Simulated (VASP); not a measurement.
# NiGe with PBE + D3(BJ) + U: from relaxation to properties, part 3 of 8

Wanted: the relaxed cell of NiGe and its properties. The start is a cell from a database of measured crystal structures.

VASP 6.6.1; PBE with D3(BJ), DFT+U (Ni d 4 eV), spin-polarised from a ferromagnetic start; plane waves and PAW (Ni, Ge_d).

Still holding for the runs below: The k-mesh is coarse for a metal. A U on the itinerant d states of such a compound is hard to justify; it moves the bands at the Fermi level.

So far. Step 2 (Full relaxation (PBE + D3(BJ) + U)): It ends with a largest force of 0.004 eV/Å and a pressure of 0.05 GPa. The volume lies -4.4 % from that of the database's start, which holds the thermal and zero-point expansion of its experiment. The relaxed cell has a, b, c = 5.369, 3.330, 5.730 Å (conventional setting).

### 3. Second relaxation

The basis stayed that of the start cell while the cell moved. A rerun from the cell reached resets it; the error of the finite cutoff stays.

INCAR reads:

```
SYSTEM = NiGe
PREC = Accurate
ENCUT = 410
EDIFF = 1E-06
NELM = 100
ISMEAR = 0
SIGMA = 0.05
LREAL = .FALSE.
ALGO = Normal
GGA = PE
IVDW = 12
NBANDS = 66
ISPIN = 2
MAGMOM = 1 1 1 1 0 0 0 0
LDAU = .TRUE.
LDAUTYPE = 2
LDAUL = 2 -1
LDAUU = 4 0
LDAUJ = 0 0
LDAUPRINT = 1
LASPH = .TRUE.
LMAXMIX = 4
LORBIT = 11
LWAVE = .FALSE.
LCHARG = .FALSE.
KPAR = 4
IBRION = 2
NSW = 60
ISIF = 3
EDIFFG = -0.01
```

POSCAR reads:

```
NiGe
1.0
    5.3692451868      0.0000000000      0.0000000000
    0.0000000000      3.3298698622      0.0000000000
    0.0000000000      0.0000000000      5.7297025763
Ni Ge
4 4
Direct
    0.9932217047      0.7500000000      0.1891355418
    0.0067782953      0.2500000000      0.8108644582
    0.5067782953      0.2500000000      0.6891355418
    0.4932217047      0.7500000000      0.3108644582
    0.8100197248      0.7500000000      0.5840703557
    0.1899802752      0.2500000000      0.4159296443
    0.6899802752      0.2500000000      0.0840703557
    0.3100197248      0.7500000000      0.9159296443
```

KPOINTS reads:

```
Automatic mesh
0
Gamma
4 6 4
0 0 0
```

PAW data sets: Ni and Ge_d (PBE family, release 64).

The run is started by

```sh
$ mpirun -np 4 vasp_std
```

Output:

```text
[... set-up lines as in an earlier step ...]
 entering main loop
       N       E                     dE             d eps       ncg     rms          rms(c)
DAV:   1     0.933037680283E+03    0.93304E+03   -0.33127E+04 11490   0.343E+03
DAV:   2     0.161992854452E+03   -0.77104E+03   -0.71680E+03  9504   0.795E+02
DAV:   3    -0.209593113824E+02   -0.18295E+03   -0.17540E+03  9624   0.226E+02
DAV:   4    -0.338113123042E+02   -0.12852E+02   -0.12743E+02 10546   0.701E+01
DAV:   5    -0.340884610776E+02   -0.27715E+00   -0.27699E+00 10408   0.118E+01    0.195E+01
DAV:   6    -0.367202005891E+02   -0.26317E+01   -0.23480E+01 12476   0.532E+01    0.175E+01
DAV:   7    -0.326885827754E+02    0.40316E+01   -0.10347E+01 10770   0.389E+01    0.468E+00
DAV:   8    -0.327210704211E+02   -0.32488E-01   -0.83123E-01 11516   0.578E+00    0.277E+00
DAV:   9    -0.327102957011E+02    0.10775E-01   -0.17088E-01 10484   0.384E+00    0.108E+00
DAV:  10    -0.327115081338E+02   -0.12124E-02   -0.20182E-02 13138   0.144E+00    0.378E-01
DAV:  11    -0.327130336763E+02   -0.15255E-02   -0.77525E-03 10090   0.522E-01    0.159E-01
DAV:  12    -0.327134369025E+02   -0.40323E-03   -0.80634E-04 11220   0.220E-01    0.783E-02
DAV:  13    -0.327134925415E+02   -0.55639E-04   -0.27749E-04 10316   0.112E-01    0.356E-02
DAV:  14    -0.327134958567E+02   -0.33152E-05   -0.21952E-05  9478   0.279E-02    0.117E-02
DAV:  15    -0.327134984329E+02   -0.25762E-05   -0.47313E-06  8246   0.154E-02    0.479E-03
DAV:  16    -0.327134991780E+02   -0.74515E-06   -0.11681E-06  5496   0.686E-03
   1 F= -.36385851E+02 E0= -.36385841E+02  d E =-.363859E+02  mag=    -0.0000
 curvature:   0.00 expect dE= 0.000E+00 dE for cont linesearch  0.000E+00
 trial: gam= 0.00000 g(F)=  0.396E-05 g(S)=  0.784E-04 ort = 0.000E+00 (trialstep = 0.100E+01)
 search vector abs. value=  0.823E-04
 bond charge predicted
       N       E                     dE             d eps       ncg     rms          rms(c)
DAV:   1    -0.327116543828E+02    0.18441E-02   -0.17098E-02 11468   0.140E+00    0.321E-01
DAV:   2    -0.327117753549E+02   -0.12097E-03   -0.93924E-03 10746   0.119E+00    0.305E-01
DAV:   3    -0.327102791679E+02    0.14962E-02   -0.38000E-03 10586   0.770E-01    0.943E-02
DAV:   4    -0.327101289369E+02    0.15023E-03   -0.27965E-04 12624   0.148E-01    0.203E-02
DAV:   5    -0.327101280431E+02    0.89387E-06   -0.44092E-05 10482   0.622E-02    0.116E-02
DAV:   6    -0.327101282061E+02   -0.16305E-06   -0.37346E-06  8688   0.160E-02
   2 F= -.36385880E+02 E0= -.36385869E+02  d E =-.283937E-04  mag=     0.0000
 trial-energy change:   -0.000028  1 .order   -0.000025   -0.000082    0.000033
 step:   0.7162(harm=  0.7162)  dis= 0.00014  next Energy=   -36.385881 (dE=-0.295E-04)
 reached required accuracy - stopping structural energy minimisation
```

It took 4.2 min on 4 MPI ranks of AMD EPYC 7571, shared host; peak memory 1.4 GiB.

From OUTCAR (step 3):

```text
  LATTYP: Found a simple orthorhombic cell.
 ALAT       =     3.3298698622
 B/A-ratio  =     1.6124489572
 C/A-ratio  =     1.7206986499

 Found     36 irreducible k-points:

   ENCUT  =  410.0 eV  30.13 Ry    5.49 a.u.   8.86  5.50  9.46*2*pi/ulx,y,z

   NELECT =      96.0000    total number of electrons

 Edisp (eV)   -3.67235

atom =   1  type =  1  l = 2

 onsite density matrix

spin component  1

  0.8576 -0.0380  0.0000 -0.0000  0.0000
 -0.0380  0.8437 -0.0000 -0.0000  0.0000
  0.0000 -0.0000  0.8892  0.0235  0.0101
 -0.0000 -0.0000  0.0235  0.8670  0.0190
  0.0000  0.0000  0.0101  0.0190  0.8994

spin component  2

  0.8576 -0.0380  0.0000 -0.0000  0.0000
 -0.0380  0.8437 -0.0000 -0.0000  0.0000
  0.0000 -0.0000  0.8892  0.0234  0.0101
 -0.0000 -0.0000  0.0234  0.8670  0.0190
  0.0000  0.0000  0.0101  0.0190  0.8994

 occupancies and eigenvectors

  o =  0.8120  v =  0.6402  0.7682 -0.0000  0.0000 -0.0000  0.0000  0.0000  0.0000  0.0000  0.0000      0.0000  0.0000  0.0000  0.0000  0.0000  0.0000  0.0000  0.0000  0.0000  0.0000
  o =  0.8120  v =  0.0000  0.0000  0.0000  0.0000  0.0000  0.6402  0.7682 -0.0000  0.0000 -0.0000      0.0000  0.0000  0.0000  0.0000  0.0000  0.0000  0.0000  0.0000  0.0000  0.0000
  o =  0.8496  v =  0.0000  0.0000  0.4497 -0.8612  0.2369  0.0000  0.0000  0.0000  0.0000  0.0000      0.0000  0.0000  0.0000  0.0000  0.0000  0.0000  0.0000  0.0000  0.0000  0.0000
  o =  0.8496  v =  0.0000  0.0000  0.0000  0.0000  0.0000  0.0000  0.0000  0.4497 -0.8612  0.2369      0.0000  0.0000  0.0000  0.0000  0.0000  0.0000  0.0000  0.0000  0.0000  0.0000
  o =  0.8848  v =  0.0000 -0.0000 -0.6946 -0.1705  0.6989  0.0000  0.0000  0.0000  0.0000  0.0000      0.0000  0.0000  0.0000  0.0000  0.0000  0.0000  0.0000  0.0000  0.0000  0.0000
  o =  0.8848  v =  0.0000  0.0000  0.0000  0.0000  0.0000  0.0000 -0.0000 -0.6946 -0.1705  0.6989      0.0000  0.0000  0.0000  0.0000  0.0000  0.0000  0.0000  0.0000  0.0000  0.0000
  o =  0.8893  v = -0.7682  0.6402 -0.0000  0.0000 -0.0000  0.0000  0.0000  0.0000  0.0000  0.0000      0.0000  0.0000  0.0000  0.0000  0.0000  0.0000  0.0000  0.0000  0.0000  0.0000
  o =  0.8893  v =  0.0000  0.0000  0.0000  0.0000  0.0000 -0.7682  0.6402 -0.0000  0.0000 -0.0000      0.0000  0.0000  0.0000  0.0000  0.0000  0.0000  0.0000  0.0000  0.0000  0.0000
  o =  0.9213  v =  0.0000  0.0000  0.0000  0.0000  0.0000  0.0000  0.0000  0.5615  0.4788  0.6749      0.0000  0.0000  0.0000  0.0000  0.0000  0.0000  0.0000  0.0000  0.0000  0.0000
  o =  0.9213  v =  0.0000  0.0000  0.5615  0.4789  0.6749  0.0000  0.0000  0.0000  0.0000  0.0000      0.0000  0.0000  0.0000  0.0000  0.0000  0.0000  0.0000  0.0000  0.0000  0.0000

atom =   2  type =  1  l = 2

 onsite density matrix

spin component  1

  0.8576 -0.0380  0.0000  0.0000  0.0000
 -0.0380  0.8437 -0.0000  0.0000  0.0000
  0.0000 -0.0000  0.8892  0.0235  0.0101
  0.0000  0.0000  0.0235  0.8670  0.0190
  0.0000  0.0000  0.0101  0.0190  0.8994

spin component  2

  0.8576 -0.0380  0.0000  0.0000  0.0000
 -0.0380  0.8437 -0.0000  0.0000  0.0000
  0.0000 -0.0000  0.8892  0.0234  0.0101
  0.0000  0.0000  0.0234  0.8670  0.0190
  0.0000  0.0000  0.0101  0.0190  0.8994

 occupancies and eigenvectors

  o =  0.8120  v =  0.6402  0.7682 -0.0000 -0.0000 -0.0000  0.0000  0.0000  0.0000  0.0000  0.0000      0.0000  0.0000  0.0000  0.0000  0.0000  0.0000  0.0000  0.0000  0.0000  0.0000
  o =  0.8120  v =  0.0000  0.0000  0.0000  0.0000  0.0000  0.6402  0.7682 -0.0000 -0.0000 -0.0000      0.0000  0.0000  0.0000  0.0000  0.0000  0.0000  0.0000  0.0000  0.0000  0.0000
  o =  0.8496  v =  0.0000  0.0000  0.4497 -0.8612  0.2369  0.0000  0.0000  0.0000  0.0000  0.0000      0.0000  0.0000  0.0000  0.0000  0.0000  0.0000  0.0000  0.0000  0.0000  0.0000
  o =  0.8496  v =  0.0000  0.0000  0.0000  0.0000  0.0000  0.0000  0.0000  0.4497 -0.8612  0.2369      0.0000  0.0000  0.0000  0.0000  0.0000  0.0000  0.0000  0.0000  0.0000  0.0000
  o =  0.8848  v =  0.0000 -0.0000 -0.6946 -0.1705  0.6989  0.0000  0.0000  0.0000  0.0000  0.0000      0.0000  0.0000  0.0000  0.0000  0.0000  0.0000  0.0000  0.0000  0.0000  0.0000
  o =  0.8848  v =  0.0000  0.0000  0.0000  0.0000  0.0000  0.0000 -0.0000 -0.6946 -0.1705  0.6989      0.0000  0.0000  0.0000  0.0000  0.0000  0.0000  0.0000  0.0000  0.0000  0.0000
  o =  0.8893  v = -0.7682  0.6402 -0.0000 -0.0000 -0.0000  0.0000  0.0000  0.0000  0.0000  0.0000      0.0000  0.0000  0.0000  0.0000  0.0000  0.0000  0.0000  0.0000  0.0000  0.0000
  o =  0.8893  v =  0.0000  0.0000  0.0000  0.0000  0.0000 -0.7682  0.6402 -0.0000 -0.0000 -0.0000      0.0000  0.0000  0.0000  0.0000  0.0000  0.0000  0.0000  0.0000  0.0000  0.0000
  o =  0.9213  v =  0.0000  0.0000  0.0000  0.0000  0.0000  0.0000  0.0000  0.5615  0.4788  0.6749      0.0000  0.0000  0.0000  0.0000  0.0000  0.0000  0.0000  0.0000  0.0000  0.0000
  o =  0.9213  v =  0.0000  0.0000  0.5615  0.4789  0.6749  0.0000  0.0000  0.0000  0.0000  0.0000      0.0000  0.0000  0.0000  0.0000  0.0000  0.0000  0.0000  0.0000  0.0000  0.0000

atom =   3  type =  1  l = 2

 onsite density matrix

spin component  1

  0.8576  0.0380  0.0000  0.0000  0.0000
  0.0380  0.8437 -0.0000 -0.0000 -0.0000
  0.0000 -0.0000  0.8892 -0.0235  0.0101
  0.0000 -0.0000 -0.0235  0.8670 -0.0190
  0.0000 -0.0000  0.0101 -0.0190  0.8994

[...]
o =  0.8120  v =  0.0000  0.0000  0.0000  0.0000  0.0000 -0.6402  0.7682  0.0000  0.0000  0.0000      0.0000  0.0000  0.0000  0.0000  0.0000  0.0000  0.0000  0.0000  0.0000  0.0000
  o =  0.8496  v =  0.0000 -0.0000  0.4497  0.8612  0.2369  0.0000  0.0000  0.0000  0.0000  0.0000      0.0000  0.0000  0.0000  0.0000  0.0000  0.0000  0.0000  0.0000  0.0000  0.0000
  o =  0.8496  v =  0.0000  0.0000  0.0000  0.0000  0.0000  0.0000 -0.0000  0.4497  0.8612  0.2369      0.0000  0.0000  0.0000  0.0000  0.0000  0.0000  0.0000  0.0000  0.0000  0.0000
  o =  0.8848  v =  0.0000  0.0000  0.6946 -0.1705 -0.6989  0.0000  0.0000  0.0000  0.0000  0.0000      0.0000  0.0000  0.0000  0.0000  0.0000  0.0000  0.0000  0.0000  0.0000  0.0000
  o =  0.8848  v =  0.0000  0.0000  0.0000  0.0000  0.0000  0.0000  0.0000  0.6946 -0.1705 -0.6989      0.0000  0.0000  0.0000  0.0000  0.0000  0.0000  0.0000  0.0000  0.0000  0.0000
  o =  0.8893  v = -0.7682 -0.6402 -0.0000 -0.0000 -0.0000  0.0000  0.0000  0.0000  0.0000  0.0000      0.0000  0.0000  0.0000  0.0000  0.0000  0.0000  0.0000  0.0000  0.0000  0.0000
  o =  0.8893  v =  0.0000  0.0000  0.0000  0.0000  0.0000 -0.7682 -0.6402 -0.0000 -0.0000 -0.0000      0.0000  0.0000  0.0000  0.0000  0.0000  0.0000  0.0000  0.0000  0.0000  0.0000
  o =  0.9213  v =  0.0000  0.0000  0.0000  0.0000  0.0000  0.0000 -0.0000  0.5615 -0.4788  0.6749      0.0000  0.0000  0.0000  0.0000  0.0000  0.0000  0.0000  0.0000  0.0000  0.0000
  o =  0.9213  v =  0.0000 -0.0000  0.5615 -0.4789  0.6749  0.0000  0.0000  0.0000  0.0000  0.0000      0.0000  0.0000  0.0000  0.0000  0.0000  0.0000  0.0000  0.0000  0.0000  0.0000

 E-fermi :   9.3253

 spin component 1
 k-point     1 :       0.0000    0.0000    0.0000
  band No.  band energies     occupation
    ...
     44       7.1307      1.00000
     45       7.2483      1.00000
     46       7.8285      1.00000
     47       8.0088      1.00000
     48       9.0440      1.00000
     49       9.8183      0.00000
     50       9.9777      0.00000
     51      13.7881      0.00000
     52      14.0452      0.00000
     53      14.1612      0.00000
    ...

 k-point     2 :       0.2500    0.0000    0.0000
  band No.  band energies     occupation
    ...
     43       7.0706      1.00000
     44       7.1492      1.00000
     45       7.1941      1.00000
     46       7.4854      1.00000
     47       8.2447      1.00000
     48       9.7578      0.00000
     49      10.6734      0.00000
     50      11.4687      0.00000
     51      12.9224      0.00000
     52      13.0496      0.00000
    ...

 k-point     3 :       0.5000    0.0000    0.0000
  band No.  band energies     occupation
    ...
     42       6.7373      1.00000
     43       7.1330      1.00000
     44       7.1330      1.00000
     45       7.1871      1.00000
     46       7.1871      1.00000
     47       9.8589      0.00000
     48       9.8589      0.00000
     49      11.2920      0.00000
     50      11.2920      0.00000
     51      12.7945      0.00000
    ...

 k-point     4 :       0.0000    0.1667    0.0000
  band No.  band energies     occupation
    ...
     44       7.1959      1.00000
     45       7.6678      1.00000
     46       7.8805      1.00000
     47       8.0903      1.00000
     48       8.2444      1.00000
     49       9.9938      0.00000
     50      10.2444      0.00000
     51      11.1565      0.00000
     52      11.8583      0.00000
     53      12.6985      0.00000
    ...

 Edisp (eV)   -3.67575

  Total       0.06973     0.01915     0.06774     0.00000     0.00000     0.00000
  in kB       1.09167     0.29986     1.06049     0.00000     0.00000     0.00000
  external pressure =        0.82 kB  Pullay stress =        0.00 kB

  energy-cutoff  :      410.00
  volume of cell :      102.34
      direct lattice vectors                 reciprocal lattice vectors
     5.368124631  0.000000000  0.000000000     0.186284796  0.000000000  0.000000000
     0.000000000  3.327751742  0.000000000    -0.000000000  0.300503186  0.000000000
     0.000000000  0.000000000  5.728807486     0.000000000  0.000000000  0.174556398

 POSITION                                       TOTAL-FORCE (eV/Angst)
 -----------------------------------------------------------------------------------
      5.33172      2.49581      1.08343        -0.000595     -0.000000     -0.002785
      0.03640      0.83194      4.64538         0.000595      0.000000      0.002785
      2.72047      0.83194      3.94783         0.000595      0.000000     -0.002785
      2.64766      2.49581      1.78097        -0.000595     -0.000000      0.002785
      4.34830      2.49581      3.34583         0.001430      0.000000     -0.004511
      1.01982      0.83194      2.38298        -0.001430     -0.000000      0.004511
      3.70389      0.83194      0.48143        -0.001430     -0.000000     -0.004511
      1.66424      2.49581      5.24738         0.001430      0.000000      0.004511
 -----------------------------------------------------------------------------------
    total drift:                                0.000000      0.000000      0.000000

  FREE ENERGIE OF THE ION-ELECTRON SYSTEM (eV)
  ---------------------------------------------------
  free  energy   TOTEN  =       -36.3858798558 eV

  energy  without entropy=      -36.3858575943  energy(sigma->0) =      -36.38586873

 total charge
# of ion       s       p       d       tot
------------------------------------------
    1        0.456   0.543   8.679   9.678
    2        0.456   0.543   8.679   9.678
    3        0.456   0.543   8.679   9.678
    4        0.456   0.543   8.679   9.678
    5        1.144   1.202  10.093  12.439
    6        1.144   1.202  10.093  12.439
    7        1.144   1.202  10.093  12.439
    8        1.144   1.202  10.093  12.439
--------------------------------------------------
tot          6.402   6.978  75.088  88.468

 magnetization (x)
# of ion       s       p       d       tot
------------------------------------------
    1        0.000   0.000  -0.000  -0.000
    2        0.000   0.000  -0.000  -0.000
    3        0.000   0.000  -0.000  -0.000
    4        0.000   0.000  -0.000  -0.000
    5        0.000   0.000   0.000   0.000
    6        0.000   0.000   0.000   0.000
    7        0.000   0.000   0.000   0.000
    8        0.000   0.000   0.000   0.000
--------------------------------------------------
tot          0.000   0.000  -0.000  -0.000

[... 6 parts as in an earlier step ...]

[... 6 further parts left out ...]
```

CONTCAR:

```
NiGe
   1.00000000000000
     5.3681246314320852    0.0000000000000000    0.0000000000000000
     0.0000000000000000    3.3277517421066087    0.0000000000000000
     0.0000000000000000    0.0000000000000000    5.7288074856945244
  Ni              Ge
     4     4
Direct
     0.9932185130241565    0.7500000000000000    0.1891196758387909
     0.0067814869758434    0.2500000000000000    0.8108803241612091
     0.5067814869758435    0.2500000000000000    0.6891196758387909
     0.4932185130241566    0.7500000000000000    0.3108803241612091
     0.8100223099008707    0.7500000000000000    0.5840358905702990
     0.1899776900991294    0.2500000000000000    0.4159641094297009
     0.6899776900991293    0.2500000000000000    0.0840358905702991
     0.3100223099008707    0.7500000000000000    0.9159641094297010
```

Little changed from the start: no atom moved by 0.005 Å and no cell edge by 0.1 %.

This step gave:

- free energy (TOTEN): -36.39 eV
- Fermi energy: 9.325 eV
- pressure: 0.08173 GPa
- SCF cycles over all ionic steps: 22

It ends with a largest force of 0.005 eV/Å and a pressure of 0.08 GPa. The volume moved by only 0.10 %, so the volume is settled.

[end of part 3 of 8]

[Lines on the potential files, build, host, timing and source positions are cut from VASP's logs without a mark.]

[Logs are printed without paths, hosts, clocks, repeated set-up lines and the standing remarks that a program may print on its own settings, such as how far it seeks lower states.]

[Hosts, paths, dates, database ids (printed as entryN), source tags and the programs' standing remarks are cut or masked in the printed files.]

[A measured line is paired with the nearest computed mode of its activity, which favours agreement.]

[In band tables of VASP the shares of atoms and orbitals are scaled to a sum of 1 inside the atoms' spheres.]
